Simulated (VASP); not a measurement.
Level of theory: PBEsol GGA, VASP's PBE PAW potentials (set 64) (plane waves; VASP).

VASP input:

KPOINTS:
```
Regular mesh
0
Gamma
 5 5 3
0 0 0
```

POSCAR:
```
Mg3Sb2
1
    2.2872148895    -3.9615725567    -0.0000000000
    2.2872148895     3.9615725567     0.0000000000
    0.0000000000    -0.0000000000     7.1283596687
Mg Sb
3 2
Direct
  0.0000000000   0.0000000000   0.0000000000
  0.3333330000   0.6666670000   0.6338313292
  0.6666670000   0.3333330000   0.3661686708
  0.3333330000   0.6666670000   0.2244175049
  0.6666670000   0.3333330000   0.7755824951
```

**INCAR**
```
SYSTEM = Mg3Sb2
PREC = Accurate; ENCUT = 400; LREAL = .FALSE.
LASPH = .TRUE.
EDIFF = 1E-6; NELM = 100; ALGO = Normal
LMAXMIX = 4
ISMEAR = 0; SIGMA = 0.05
GGA = PS
IBRION = 2; NSW = 60; ISIF = 3
EDIFFG = -0.02
LWAVE = .FALSE.; LCHARG = .FALSE.
```

POTCAR, in this order: Mg Sb (PBE.64 set). Program: vasp_std.

Output of the run:

### OUTCAR
```
 ion  position               nearest neighbor table
   1  0.000  0.000  0.000-   4 3.09   5 3.09   5 3.09   4 3.09   5 3.09   4 3.09
   2  0.333  0.667  0.634-   5 2.83   5 2.83   5 2.83   4 2.92   3 3.26   3 3.26   3 3.26
   3  0.667  0.333  0.366-   4 2.83   4 2.83   4 2.83   5 2.92   2 3.26   2 3.26   2 3.26
   4  0.333  0.667  0.224-   3 2.83   3 2.83   3 2.83   2 2.92   1 3.09   1 3.09   1 3.09
   5  0.667  0.333  0.776-   2 2.83   2 2.83   2 2.83   3 2.92   1 3.09   1 3.09   1 3.09
  LATTYP: Found a hexagonal cell.
 ALAT       =     4.5744299178
 C/A-ratio  =     1.5583055805
 Subroutine PRICEL returns:
 Original cell was already a primitive cell.
 Subroutine GETGRP returns: Found 12 space group operations
The static configuration has the point symmetry D_3d.
The dynamic configuration has the point symmetry D_3d.
 Subroutine INISYM returns: Found 12 space group operations
 Subroutine IBZKPT returns following result:
 Found     12 irreducible k-points:

 Following reciprocal coordinates:
            Coordinates               Weight
  0.000000  0.000000  0.000000      1.000000
  0.200000  0.000000  0.000000      6.000000
  0.400000  0.000000  0.000000      6.000000
  0.200000  0.200000  0.000000      6.000000
  0.400000  0.200000  0.000000      6.000000
  0.000000  0.000000  0.333333      2.000000
  0.200000  0.000000  0.333333      6.000000
  0.000000  0.200000  0.333333      6.000000
  0.400000  0.000000  0.333333      6.000000
  0.000000  0.400000  0.333333      6.000000
  0.200000  0.200000  0.333333     12.000000
  0.400000  0.200000  0.333333     12.000000
   k-points           NKPTS =     12   k-points in BZ     NKDIM =     12   number of bands    NBANDS=     12
   number of dos      NEDOS =    301   number of ions     NIONS =      5
   total plane-waves  NPLWV =  43200
   dimension x,y,z NGX =    30 NGY =   30 NGZ =   48
   dimension x,y,z NGXF=    60 NGYF=   60 NGZF=   96
   ions per type =               3   2
   PREC   = accura    normal or accurate (medium, high low for compatibility)
   ISTART =      0    job   : 0-new  1-cont  2-samecut
...
```

File OSZICAR:
```
       N       E                     dE             d eps       ncg     rms          rms(c)
DAV:   1     0.413977945499E+02    0.41398E+02   -0.45448E+03   288   0.817E+02
DAV:   2    -0.131565042637E+02   -0.54554E+02   -0.50142E+02   356   0.126E+02
DAV:   3    -0.166931240051E+02   -0.35366E+01   -0.34740E+01   376   0.350E+01
DAV:   4    -0.167532839710E+02   -0.60160E-01   -0.60081E-01   344   0.505E+00
DAV:   5    -0.167542141134E+02   -0.93014E-03   -0.93010E-03   360   0.766E-01    0.434E+00
DAV:   6    -0.162268875863E+02    0.52733E+00   -0.70667E-01   328   0.382E+00    0.266E+00
DAV:   7    -0.161066699791E+02    0.12022E+00   -0.47963E-01   336   0.323E+00    0.102E+00
DAV:   8    -0.161027210160E+02    0.39490E-02   -0.28951E-02   316   0.992E-01    0.796E-02
DAV:   9    -0.161024163984E+02    0.30462E-03   -0.16968E-03   332   0.255E-01    0.289E-02
DAV:  10    -0.161024248598E+02   -0.84614E-05   -0.84469E-05   344   0.620E-02    0.254E-02
DAV:  11    -0.161024310768E+02   -0.62171E-05   -0.12177E-05   324   0.219E-02    0.558E-03
DAV:  12    -0.161024314366E+02   -0.35982E-06   -0.16446E-06   244   0.837E-03
   1 F= -.16102431E+02 E0= -.16101720E+02  d E =-.161024E+02
       N       E                     dE             d eps       ncg     rms          rms(c)
DAV:   1    -0.161036229805E+02   -0.11919E-02   -0.16746E-02   340   0.726E-01    0.643E-02
DAV:   2    -0.161034072830E+02    0.21570E-03   -0.85267E-04   324   0.190E-01    0.366E-02
DAV:   3    -0.161033007950E+02    0.10649E-03   -0.23843E-04   356   0.814E-02    0.750E-03
DAV:   4    -0.161032982057E+02    0.25893E-05   -0.23909E-05   304   0.296E-02    0.340E-03
DAV:   5    -0.161032980855E+02    0.12023E-06   -0.14464E-06   236   0.789E-03
   2 F= -.16103298E+02 E0= -.16102633E+02  d E =-.866649E-03
       N       E                     dE             d eps       ncg     rms          rms(c)
DAV:   1    -0.161036918306E+02   -0.39362E-03   -0.95293E-03   340   0.548E-01    0.485E-02
DAV:   2    -0.161035673981E+02    0.12443E-03   -0.48017E-04   316   0.143E-01    0.277E-02
DAV:   3    -0.161035063821E+02    0.61016E-04   -0.13636E-04   352   0.615E-02    0.569E-03
DAV:   4    -0.161035048435E+02    0.15386E-05   -0.13670E-05   300   0.224E-02    0.261E-03
DAV:   5    -0.161035047731E+02    0.70419E-07   -0.81767E-07   200   0.596E-03
   3 F= -.16103505E+02 E0= -.16102888E+02  d E =-.107334E-02
```

File OUTCAR:
```
------------------------ aborting loop because EDIFF is reached ----------------------------------------
  FORCE on cell =-STRESS in cart. coord.  units (eV):
  Direction    XX          YY          ZZ          XY          YZ          ZX
  --------------------------------------------------------------------------------------
  Total       -0.0278412     -0.0278412     -0.0086582      0.0000000     -0.0000000     -0.0000000
  in kB       -0.3451373     -0.3451374     -0.1073328      0.0000000     -0.0000000     -0.0000000
  external PRESSURE =      -0.2658692 kB  Pullay stress =       0.0000000 kB
  volume of cell :      129.24
      direct lattice vectors                 reciprocal lattice vectors
     2.282407030 -3.953245099  0.000000000     0.219066973 -0.126478371  0.000000000
     2.282407030  3.953245099 -0.000000000     0.219066973  0.126478371 -0.000000000
     0.000000000  0.000000000  7.161919898     0.000000000  0.000000000  0.139627364
 POSITION                                       TOTAL-FORCE (eV/Angst)
 -----------------------------------------------------------------------------------
      0.00000      0.00000      7.16192        -0.000000     -0.000000      0.000000
      2.28241      1.31775      4.54090        -0.000000     -0.000000     -0.016883
      2.28241     -1.31775      2.62102         0.000000      0.000000      0.016883
      2.28241      1.31775      1.60402         0.000000      0.000000     -0.000052
      2.28241     -1.31775      5.55790        -0.000000     -0.000000      0.000052
 -----------------------------------------------------------------------------------
    total drift:                               -0.000000     -0.000000      0.000000
  FREE ENERGIE OF THE ION-ELECTRON SYSTEM (eV)
  ---------------------------------------------------
  free  energy   TOTEN  =       -16.1035047731 eV

  energy  without entropy=      -16.1022711677  energy(sigma->0) =      -16.10288797

 reached required accuracy - stopping structural energy minimisation
```
(Selected blocks of OUTCAR.)

### CONTCAR
```
Mg3Sb2
   1.00000000000000
     2.2824070302685828   -3.9532450992249317    0.0000000000000000
     2.2824070302685828    3.9532450992249317   -0.0000000000000000
     0.0000000000000000    0.0000000000000000    7.1619198978649363
  Mg              Sb
     3     2
Direct
     0.0000000000000000    0.0000000000000000    1.0000000000000000
     0.3333330000000032    0.6666669999999968    0.6340342935115812
     0.6666669999999968    0.3333330000000032    0.3659657064884188
     0.3333330000000032    0.6666669999999968    0.2239644282139003
     0.6666669999999968    0.3333330000000032    0.7760355717860997
```

**OUTCAR**
```
 val. band max:        4.5734173322   @ k =   0.0000   0.0000   0.0000

 cond. band min:       4.6232599849   @ k =   0.0000   0.4000   0.3333


 Fermi energy:         4.5740763517

 k-point     1 :       0.0000    0.0000    0.0000
  band No.  band energies     occupation
      1      -5.9005      2.00000
      2      -4.5871      2.00000
      3      -0.4799      2.00000
      4       3.3536      2.00000
      5       3.3537      2.00000
      6       4.0852      2.00000
      7       4.0852      2.00000
      8       4.5734      1.01487
      9       5.6166      0.00000
     10       5.6429      0.00000
     11       7.4939      0.00000
     12       7.4939      0.00000

 k-point     2 :       0.2000    0.0000    0.0000
  band No.  band energies     occupation
      1      -5.6272      2.00000
      2      -4.4411      2.00000
      3      -0.1367      2.00000
      4       1.5768      2.00000
      5       2.4643      2.00000
      6       2.7644      2.00000
      7       3.9991      2.00000
      8       4.1162      2.00000
      9       5.8746      0.00000
     10       6.8222      0.00000
     11       7.4389      0.00000
     12       7.8242      0.00000

 k-point     3 :       0.4000    0.0000    0.0000
  band No.  band energies     occupation
      1      -4.9729      2.00000
      2      -4.2894      2.00000
      3      -0.0426      2.00000
      4       0.8323      2.00000
      5       0.9416      2.00000
      6       2.2018      2.00000
      7       2.7342      2.00000
      8       3.6578      2.00000
      9       4.9239      0.00000
     10       6.5057      0.00000
     11       6.7478      0.00000
     12       7.3578      0.00000

 k-point     4 :       0.2000    0.2000    0.0000
  band No.  band energies     occupation
      1      -5.1494      2.00000
      2      -4.2821      2.00000
      3       0.4644      2.00000
      4       0.7957      2.00000
      5       0.8443      2.00000
      6       2.1009      2.00000
...
```

Unless said otherwise, spin-orbit coupling is left out, though it shifts the bands of the heavy elements here.

The compound is Mg3Sb2 in the a-la2o3 structure. This run relaxes it. Symmetry was kept, so distortions that lower it aren't found. The start is the result of an earlier pass.
